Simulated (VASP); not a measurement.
Output of a VASP run:

### OUTCAR
```
 ion  position               nearest neighbor table
   1  0.000  0.000  0.000-   2 2.99   3 2.99   3 2.99   2 2.99   3 2.99   2 2.99
   2  0.333  0.667  0.249-   1 2.99   1 2.99   1 2.99
   3  0.667  0.333  0.751-   1 2.99   1 2.99   1 2.99
  LATTYP: Found a hexagonal cell.
 ALAT       =     4.2400002494
 C/A-ratio  =     1.6179244331
 Subroutine PRICEL returns:
 Original cell was already a primitive cell.
 Subroutine GETGRP returns: Found 12 space group operations
The static configuration has the point symmetry D_3d.
The dynamic configuration has the point symmetry D_3d.
 Subroutine INISYM returns: Found 12 space group operations
 Subroutine IBZKPT returns following result:
 Found     12 irreducible k-points:

 Following reciprocal coordinates:
            Coordinates               Weight
  0.000000  0.000000  0.000000      1.000000
  0.200000  0.000000  0.000000      6.000000
  0.400000  0.000000  0.000000      6.000000
  0.200000  0.200000  0.000000      6.000000
  0.400000  0.200000  0.000000      6.000000
  0.000000  0.000000  0.333333      2.000000
  0.200000  0.000000  0.333333      6.000000
  0.000000  0.200000  0.333333      6.000000
  0.400000  0.000000  0.333333      6.000000
  0.000000  0.400000  0.333333      6.000000
  0.200000  0.200000  0.333333     12.000000
  0.400000  0.200000  0.333333     12.000000
   k-points           NKPTS =     12   k-points in BZ     NKDIM =     12   number of bands    NBANDS=     17
   number of dos      NEDOS =    301   number of ions     NIONS =      3
   total plane-waves  NPLWV =  37632
   dimension x,y,z NGX =    28 NGY =   28 NGZ =   48
   dimension x,y,z NGXF=    56 NGYF=   56 NGZF=   96
   ions per type =               1   2
   PREC   = accura    normal or accurate (medium, high low for compatibility)
   ISTART =      0    job   : 0-new  1-cont  2-samecut
   ICHARG =      2    charge: 1-file 2-atom 10-const
   ISPIN  =      1    spin polarized calculation?
   LNONCOLLINEAR =      F non collinear calculations
   LSORBIT =      F    spin-orbit coupling
   INIWAV =      1    electr: 0-lowe 1-rand  2-diag
   ENCUT  =  400.0 eV  29.40 Ry    5.42 a.u.   6.91  6.91 11.19*2*pi/ulx,y,z
   NELM   =    100;   NELMIN=  2; NELMDL= -5     # of ELM steps
   EDIFF  = 0.1E-05   stopping-criterion for ELM
   LREAL  =      F    real-space projection
   NLSPLINE    = F    spline interpolate recip. space projectors
   LMAXMIX     =    4 max onsite mixed and CHGCAR
   VOSKOWN=      0    Vosko Wilk Nusair interpolation
   EDIFFG = 0.1E-04   stopping-criterion for IOM
   NSW    =      0    number of steps for IOM
   NBLOCK =      1;   KBLOCK =      1    inner block; outer block
   IBRION =     -1    ionic relax: 0-MD 1-quasi-New 2-CG
   NFREE  =      0    steps in history (QN), initial steepest desc. (CG)
   ISIF   =      2    stress and relaxation
   ISYM   =      2    0-nonsym 1-usesym 2-fastsym
   TEIN   =    0.0    initial temperature
   TEBEG  =    0.0;   TEEND  =   0.0 temperature during run
   SMASS  =  -3.00    Nose mass-parameter (am)
   PSTRESS=    0.0 pullay stress
   NELECT =      26.0000    total number of electrons
   EFERMI =   0.00;   METHOD = LEGACY
   ISMEAR =     0;   SIGMA  =   0.05  broadening in eV -4-tet -1-fermi 0-gaus
   IALGO  =     38    algorithm
   LDIAG  =      T    sub-space diagonalisation (order eigenvalues)
   IMIX   =      4    mixing-type and parameters
     AMIX     =   0.40;   BMIX     =  1.00
     AMIX_MAG =   1.60;   BMIX_MAG =  1.00
     AMIN     =   0.10
   GGA     = PE    functional components
   VOSKOWN =     0    Vosko Wilk Nusair interpolation
   LHFCALC =     F    Hartree Fock is set to
   LHFONE  =     F    Hartree Fock one center treatment
   AEXX    =    0.0000 exact exchange contribution
   IVDW    =     0    specifies the selected vdW correction
   LEPSILON=     F    determine dielectric tensor
   LRPA    =     F    only Hartree local field effects (RPA)
  energy-cutoff  :      400.00
  volume of cell :      106.80
...
```

**OSZICAR**
```
       N       E                     dE             d eps       ncg     rms          rms(c)
DAV:   1     0.147389525194E+03    0.14739E+03   -0.10184E+04   408   0.106E+03
DAV:   2     0.158078292218E+01   -0.14581E+03   -0.14415E+03   541   0.259E+02
DAV:   3    -0.568768270017E+01   -0.72685E+01   -0.72609E+01   445   0.615E+01
DAV:   4    -0.580642028625E+01   -0.11874E+00   -0.11873E+00   654   0.711E+00
DAV:   5    -0.580676687072E+01   -0.34658E-03   -0.34658E-03   518   0.391E-01    0.683E+00
DAV:   6    -0.549950213007E+01    0.30726E+00   -0.69318E-01   435   0.887E+00    0.562E+00
DAV:   7    -0.547514642569E+01    0.24356E-01   -0.24660E-01   473   0.330E+00    0.211E+00
DAV:   8    -0.547445030458E+01    0.69612E-03   -0.32783E-02   446   0.218E+00    0.452E-01
DAV:   9    -0.547432613168E+01    0.12417E-03   -0.29921E-03   489   0.633E-01    0.147E-01
DAV:  10    -0.547435956300E+01   -0.33431E-04   -0.31983E-04   472   0.186E-01    0.366E-02
DAV:  11    -0.547436907343E+01   -0.95104E-05   -0.23680E-05   497   0.445E-02    0.157E-02
DAV:  12    -0.547437039371E+01   -0.13203E-05   -0.25166E-06   440   0.152E-02    0.690E-03
DAV:  13    -0.547437046888E+01   -0.75166E-07   -0.91500E-07   346   0.740E-03
   1 F= -.54743705E+01 E0= -.54743705E+01  d E =-.129594E-14
```

**OUTCAR**
```
------------------------ aborting loop because EDIFF is reached ----------------------------------------
  FORCE on cell =-STRESS in cart. coord.  units (eV):
  Direction    XX          YY          ZZ          XY          YZ          ZX
  --------------------------------------------------------------------------------------
  Total        1.2810297      1.2810299      1.2463471      0.0000000      0.0000000      0.0000000
  in kB       19.2168985     19.2169015     18.6966203      0.0000000      0.0000000      0.0000000
  external PRESSURE =      19.0434734 kB  Pullay stress =       0.0000000 kB
  volume of cell :      106.80
      direct lattice vectors                 reciprocal lattice vectors
     2.120000000 -3.671948000  0.000000000     0.235849057 -0.136167506  0.000000000
     2.120000000  3.671948000  0.000000000     0.235849057  0.136167506  0.000000000
     0.000000000  0.000000000  6.860000000     0.000000000  0.000000000  0.145772595
  FREE ENERGIE OF THE ION-ELECTRON SYSTEM (eV)
  ---------------------------------------------------
  free  energy   TOTEN  =        -5.4743704689 eV

  energy  without entropy=       -5.4743704689  energy(sigma->0) =       -5.47437047
```
(Selected blocks of OUTCAR.)

File POSCAR:
```
CdI2
1
    2.1200000000    -3.6719480000     0.0000000000
    2.1200000000     3.6719480000     0.0000000000
    0.0000000000     0.0000000000     6.8600000000
Cd I
1 2
Direct
  0.0000000000   0.0000000000   0.0000000000
  0.3333330000   0.6666670000   0.2490000000
  0.6666670000   0.3333330000   0.7510000000
```

**Question.** Write an INCAR and KPOINTS that could have produced this output.

**Answer.** Several could match; the one computed here: the input of the run itself, PBE GGA, plane waves, VASP's PBE PAW potentials (set 64).

**KPOINTS**
```
Automatic mesh
0
Gamma
5 5 3
0 0 0
```

### INCAR
```
EDIFF = 1E-6   # SCF stop (eV)
GGA = PE   # PBE
SIGMA = 0.05   # width (eV)
LASPH = .TRUE.   # aspherical one-centre terms
ISIF = 2
NELM = 100   # most electronic steps
LWAVE = .FALSE.
LREAL = .FALSE.   # projection in real space or not
ENCUT = 400
SYSTEM = CdI2
LCHARG = .FALSE.
PREC = Accurate
ALGO = Normal   # blocked Davidson
LMAXMIX = 4
ISMEAR = 0   # Gaussian
```

POTCAR, in this order: Cd I (PBE.64 set). Program: vasp_std.

The compound is CdI2 in the 1T layered structure. The cell was not relaxed at this level.
